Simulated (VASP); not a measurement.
A cell of Eu (bcc) near equilibrium:

```yaml
crystal:
  lattice:
    - [-2.22764, 2.22764, 2.22764]
    - [2.22764, -2.22764, 2.22764]
    - [2.22764, 2.22764, -2.22764]
  atoms:
    - { symbol: Eu, position: [0.00000, 0.00000, 0.00000] }
```

These are PBE GGA, VASP's PBE PAW potentials (set 64) (plane waves; VASP) values and carry that method's errors.

The 4f electrons are frozen in the core of the lanthanide potential, so the 4f levels and their magnetism are missing.

```
run               ΔE (meV/atom)   σxx   σyy   σzz  largest shear component, with its sign (GPa)  largest force (eV/Å)
----------------  -------------  ----  ----  ----  --------------------------------------------  --------------------
as it is                    0.0  0.00  0.00  0.00                                          0.00                 0.000
after one change            0.2  0.11  0.15  0.15                                          0.00                 0.000
```
Stress is in GPa, positive when the cell is compressed.

**Question.** What was changed between the two runs?
A. biaxial strain of -3.0 % in the xz plane
B. biaxial strain of +3.0 % in the xz plane
C. biaxial strain of -0.5 % in the yz plane
D. isotropic strain of +4.0 %

**Answer.** C, biaxial strain of -0.5 % in the yz plane

The crystal is elemental Eu, a metal, in the bcc structure.
